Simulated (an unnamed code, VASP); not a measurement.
# SnTe (honeycomb SnTe bilayer, AB): VASP beside the unnamed code, part 2 of 2

Aim: how closely do two programs agree when they are given the same cell, functional and k mesh? Of the first pair: The structure shown is the start of the unnamed-code relaxation below; VASP solves that cell, so the two are compared at the walk's first step.

VASP 6.6.1 and the unnamed code.

So far: The starting structure; the unnamed code: relaxation, PBE with D3(BJ); VASP: single point, PBE with D3(BJ), start cell, pair 1.

## 3. VASP: single point, PBE with D3(BJ), start cell, pair 1 (continued)

Level of this step: PBE with D3(BJ); plane waves and PAW (Te, Sn_d) (VASP).

Numbers of over 12 decimals in the logs are rounded to 6 here.

From OUTCAR (step 3):

```text
ion  position               nearest neighbor table
   1  0.667  0.333  0.426-   3 2.95   3 2.95   3 2.95
   2  0.000  0.000  0.536-   4 2.95   4 2.95   4 2.95
   3  0.333  0.667  0.464-   1 2.95   1 2.95   1 2.95
   4  0.667  0.333  0.574-   2 2.95   2 2.95   2 2.95

  LATTYP: Found a hexagonal cell.
 ALAT       =     4.1800000000
 C/A-ratio  =    10.5334928230

 Subroutine GETGRP returns: Found  6 space group operations
 (whereof  6 operations were pure point group operations)

The static configuration has the point symmetry C_3v.

 Found     19 irreducible k-points:

   k-points           NKPTS =     19   k-points in BZ     NKDIM =     19   number of bands    NBANDS=     26

   dimension x,y,z NGX =    28 NGY =   28 NGZ =  288
   dimension x,y,z NGXF=    56 NGYF=   56 NGZF=  576

   ENCUT  =  400.0 eV  29.40 Ry    5.42 a.u.   6.82  6.82 71.80*2*pi/ulx,y,z

   NELECT =      40.0000    total number of electrons

 k-points in reciprocal lattice and weights: Automatic mesh
   0.00000000  0.00000000  0.00000000       0.007
   0.08333333  0.00000000  0.00000000       0.042
   0.16666667 -0.00000000  0.00000000       0.042
   0.25000000 -0.00000000  0.00000000       0.042
   0.33333333 -0.00000000  0.00000000       0.042
   0.41666667  0.00000000  0.00000000       0.042
   0.50000000 -0.00000000  0.00000000       0.021
   0.08333333  0.08333333  0.00000000       0.042
   0.16666667  0.08333333  0.00000000       0.083
[...]
0.33333333  0.25000000  0.00000000       0.083
   0.33333333  0.33333333  0.00000000       0.014

 dipolmoment           0.000000      0.000000     -0.092431 electrons x Angstroem

 average (electrostatic) potential at core
       1 -96.4103       2 -97.0569       3-109.1637       4-109.7255

 E-fermi :  -2.0842

 k-point     1 :       0.0000    0.0000    0.0000
  band No.  band energies     occupation
    ...
     16      -3.5550      2.00000
     17      -3.5550      2.00000
     18      -2.9138      2.00000
     19      -2.9138      2.00000
     20      -2.5875      1.99991
     21      -1.4053      0.00000
     22      -0.2196      0.00000
     23       0.1486      0.00000
     24       0.1486      0.00000
     25       0.7962      0.00000
    ...

 k-point     2 :       0.0833    0.0000    0.0000
  band No.  band energies     occupation
    ...
     16      -3.8658      2.00000
     17      -3.6683      2.00000
     18      -3.4791      2.00000
     19      -3.0243      2.00000
     20      -2.4464      1.99857
     21      -1.0744      0.00000
     22      -0.1966      0.00000
     23       0.2382      0.00000
     24       0.2427      0.00000
     25       0.6507      0.00000
    ...

 k-point     3 :       0.1667   -0.0000    0.0000
  band No.  band energies     occupation
    ...
     16      -4.3369      2.00000
     17      -3.9412      2.00000
     18      -3.8935      2.00000
     19      -3.2916      2.00000
     20      -2.5415      1.99979
     21      -1.0849      0.00000
     22      -0.3424      0.00000
     23       0.3571      0.00000
     24       0.4119      0.00000
     25       0.9705      0.00000
    ...

 Edisp (eV)   -1.14015

  Total      -0.29240    -0.29240    -0.57251     0.00000     0.00000     0.00000
  in kB      -0.70317    -0.70317    -1.37677     0.00000     0.00000     0.00000
  external pressure =       -0.93 kB  Pullay stress =        0.00 kB

  energy-cutoff  :      400.00
  volume of cell :      666.24
      direct lattice vectors                 reciprocal lattice vectors
     4.180000000  0.000000000  0.000000000     0.239234450  0.138122081  0.000000000
    -2.090000000  3.619986000  0.000000000     0.000000000  0.276244162  0.000000000
     0.000000000  0.000000000 44.030000000     0.000000000  0.000000000  0.022711787

 POSITION                                       TOTAL-FORCE (eV/Angst)
 -----------------------------------------------------------------------------------
      2.09000      1.20666     18.75000         0.000000      0.000000      0.084972
      0.00000      0.00000     23.59000        -0.000000     -0.000000     -0.086812
     -0.00000      2.41332     20.44000         0.000000      0.000000      0.025030
      2.09000      1.20666     25.28000         0.000000      0.000000     -0.023190
 -----------------------------------------------------------------------------------
    total drift:                                0.000000     -0.000003      0.000449

  FREE ENERGIE OF THE ION-ELECTRON SYSTEM (eV)
  ---------------------------------------------------
  free  energy   TOTEN  =       -15.7892529594 eV

  energy  without entropy=      -15.7891465617  energy(sigma->0) =      -15.78919976

 vacuum level on the upper side and lower side of the slab         1.527         2.633

 total charge
# of ion       s       p       d       tot
------------------------------------------
    1        1.390   1.959   0.023   3.371
    2        1.393   1.947   0.027   3.367
    3        1.324   0.846   9.968  12.138
    4        1.319   0.855   9.965  12.139
--------------------------------------------------
tot          5.426   5.607  19.983  31.016

[... 3 further parts left out ...]
```

## 4. Comparison

Known differences besides the potentials themselves: the unnamed code cuts the interaction across the vacuum, VASP repeats the sheet with a dipole correction (LDIPOL); the data sets hold 60 valence electrons in the unnamed code (on its default PAW (the set named soft_2) files) and 40 in VASP; the cutoff is 420 eV in the unnamed code and 400 eV in VASP. Total energies have different zeros and are not compared.

Forces (eV/Å; atoms numbered as in POSCAR):

```
atom       unnamed x, y, z          VASP x, y, z
 Te1   0.000, 0.000, 0.111   0.000, 0.000, 0.085
 Te2  0.000, 0.000, -0.055  0.000, 0.000, -0.087
 Sn3  0.000, 0.000, -0.002   0.000, 0.000, 0.025
 Sn4  0.000, 0.000, -0.054  0.000, 0.000, -0.023
```

The forces differ by 17 meV/Å r.m.s., which is 45.9 % of the r.m.s. force of 0.036 eV/Å (both taken over all components). Where the cell holds vacuum, a pressure given here is an average over it and none of the material.

## 5. The unnamed code: relaxation, PBE with D3(BJ)

This run makes the geometry at which the two programs are then compared.

The structure compared here is the end of the unnamed-code relaxation.

This is the run of step 2 again, met here at its other cell.

## 6. VASP: single point, PBE with D3(BJ), relaxed cell, pair 2

The same cell, functional, mesh and smearing now go to VASP, with its own data sets.

INCAR reads:

```
SYSTEM = SnTe
PREC = Accurate
ENCUT = 400
EDIFF = 1E-06
NELM = 120
ISMEAR = -1
SIGMA = 0.05
LREAL = .FALSE.
ALGO = Normal
GGA = PE
IVDW = 12
NBANDS = 26
LORBIT = 11
LWAVE = .FALSE.
LCHARG = .FALSE.
ISIF = 2
LDIPOL = .TRUE.
IDIPOL = 3
DIPOL = 0.5 0.5 0.5
LVHAR = .TRUE.
LASPH = .TRUE.
GGA_COMPAT = .FALSE.
EFERMI = MIDGAP
NELMDL = -8
KPAR = 2
```

POSCAR reads:

```
SnTe
1.0
    4.2381777357      0.0000000000      0.0000000000
   -2.1190888679      3.6703695849      0.0000000000
    0.0000000000      0.0000000000     44.0300000007
Te Sn
2 2
Direct
    0.6666666667      0.3333333333      0.4309769693
    0.0000000000      0.0000000000      0.5314373233
    0.3333333333      0.6666666667      0.4684218846
    0.6666666667      0.3333333333      0.5691638228
```

KPOINTS reads:

```
Automatic mesh
0
Gamma
12 12 1
0 0 0
```

PAW data sets: Te and Sn_d (PBE family, release 64).

On the command line:

```console
mpirun -np 2 vasp_std
```

The log of the run:

```text
[... set-up lines as in an earlier step ...]
 entering main loop
       N       E                     dE             d eps       ncg     rms          rms(c)
DAV:   1     0.230289148676E+03    0.23029E+03   -0.14651E+04  1348   0.922E+02
DAV:   2     0.848203516184E+01   -0.22181E+03   -0.21953E+03  1230   0.235E+02
DAV:   3    -0.140274163696E+02   -0.22509E+02   -0.22408E+02  1246   0.885E+01
DAV:   4    -0.148527558012E+02   -0.82534E+00   -0.82428E+00  1302   0.201E+01
[...]
DAV:  27    -0.146624480532E+02   -0.11230E-05   -0.32568E-08   770   0.608E-04    0.820E-04
DAV:  28    -0.146624491583E+02   -0.11050E-05   -0.33312E-08   600   0.108E-03    0.502E-04
DAV:  29    -0.146624500296E+02   -0.87135E-06   -0.17509E-08   720   0.430E-04
   1 F= -.15815110E+02 E0= -.15814725E+02  d E =-.771401E-03
```

OUTCAR, selected parts (step 6):

```text
 Edisp (eV)   -1.15266

  Total      -0.00619    -0.00619     0.03110     0.00000     0.00000     0.00000
  in kB      -0.01447    -0.01447     0.07274     0.00000     0.00000     0.00000
  external pressure =        0.01 kB  Pullay stress =        0.00 kB

 POSITION                                       TOTAL-FORCE (eV/Angst)
 -----------------------------------------------------------------------------------
      2.11909      1.22346     18.97592         0.000000     -0.000000     -0.022644
      0.00000      0.00000     23.39919         0.000000     -0.000000     -0.032436
     -0.00000      2.44691     20.62462        -0.000000      0.000000      0.027169
      2.11909      1.22346     25.06028         0.000000     -0.000000      0.027911
 -----------------------------------------------------------------------------------
    total drift:                                0.000000     -0.000000      0.003612

  FREE ENERGIE OF THE ION-ELECTRON SYSTEM (eV)
  ---------------------------------------------------
  free  energy   TOTEN  =       -15.8151104627 eV

  energy  without entropy=      -15.8143390618  energy(sigma->0) =      -15.81472476

[... 1 part as in an earlier step ...]

[... 2 further parts left out ...]
[key lines of the parts left out:]
E-fermi :  -2.0447
```

## 7. Comparison

What differs besides the data sets and the points named for the pairs above, as far as they apply: the data sets hold 60 valence electrons in the unnamed code (on its default PAW (the set named soft_2) files) and 40 in VASP. Total energies have different zeros and are not compared.

Both answers:

```
              quantity  unnamed  VASP  difference
gap on the k mesh (eV)   0.481  0.467      +0.014
```

The largest component of a force difference here is 32 meV/Å. A gap on the mesh is an upper bound, since the band edges may lie between its points. Where the cell holds vacuum, a pressure given here is an average over it and none of the material.

## 8. Results

| Item | Value |
| --- | --- |
| r.m.s. force difference (single point, PBE with D3(BJ), start cell, pair 1) | 17 meV/Å |
| r.m.s. force difference (single point, PBE with D3(BJ), relaxed cell, pair 2) | 16 meV/Å |

In words: The r.m.s. force difference is 17 meV/Å (single point, PBE with D3(BJ), start cell, pair 1), beyond the 12 meV/Å picked in this series as the mark of a large difference. The data sets hold unlike numbers of valence electrons (60 in the unnamed code and 40 in VASP), so part of the differences may come from the potentials. What causes the difference of the single point, PBE with D3(BJ), start cell, pair 1 pair stays open here. What causes the difference of the single point, PBE with D3(BJ), relaxed cell, pair 2 pair stays open here. Such differences can come from data sets, numerical settings and the points named under the comparisons, not from the functional's error against experiment.

[Lines on the potential files, build, host, timing and source positions are cut from VASP's logs without a mark.]

[Logs are printed without paths, hosts, clocks, repeated set-up lines and the standing remarks that a program may print on its own settings, such as how far it seeks lower states.]

[Hosts, paths, dates, database ids (printed as entryN), source tags and the programs' standing remarks are cut or masked in the printed files.]

[VASP runs that did not converge can be left out without a line of their own.]
